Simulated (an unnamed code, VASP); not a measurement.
**CaSc in VASP and in the unnamed code**

```xyz
2
Lattice="0.0000 2.7309 2.7309 2.7309 0.0000 2.7309 2.7309 2.7309 0.0000" Properties=species:S:1:pos:R:3 pbc="T T T"
Ca    2.7309    2.7309    2.7309
Sc    0.0000    0.0000    0.0000
```

Alike in both runs: task relaxation of cell and atoms; functional PBE; k mesh 6 × 6 × 6; occupations gaussian, width 0.1 eV; no spin polarisation.

|  | VASP | unnamed code |
| --- | --- | --- |
| version | VASP 6.6.1 | unnamed code |
| potentials or method | VASP PAW PBE potentials, release 64 (Ca_sv, Sc_sv) | scalar-relativistic, plane waves, PAW |
| plane-wave cutoff (eV) | 600 | 420 |
| valence electrons in the cell | 21 | 21 |

The unnamed code gave:

```
gap on the k mesh at the Fermi level, each at its own relaxed structure (eV) : none
relaxed volume (Å³/atom)                                                     : 33.44
relaxed cell length with the largest relative difference (Å)                 : 4.556
energy change over the relaxation (meV/atom)                                 : -614
```

Question: Which values does VASP return?

Answer: gap on the k mesh at the Fermi level, each at its own relaxed structure (eV): none; relaxed volume (Å³/atom): 33.71; relaxed cell length with the largest relative difference (Å): 4.568; energy change over the relaxation (meV/atom): -621.

A gap of «none» marks a metal or a gap that the smearing closes.

Caveats: the volume moved by over 15 %; the bands computed are all filled at some k points, so no gap is given.

How long it took:

- unnamed code: 5.6 s of wall time on 1 thread of an Intel Xeon 6975P-C (Granite Rapids), started by `dft run input.yaml --threads 1 --pin off --max-ram 2048MiB --backend cpu --events-out ev --progress --plain --runs-dir out`.

Each run was timed once on a shared host, so it is rough. The unnamed code's time covers its whole relaxation, of 8 steps. The unnamed code was a development build. These times show the scale of the cost.
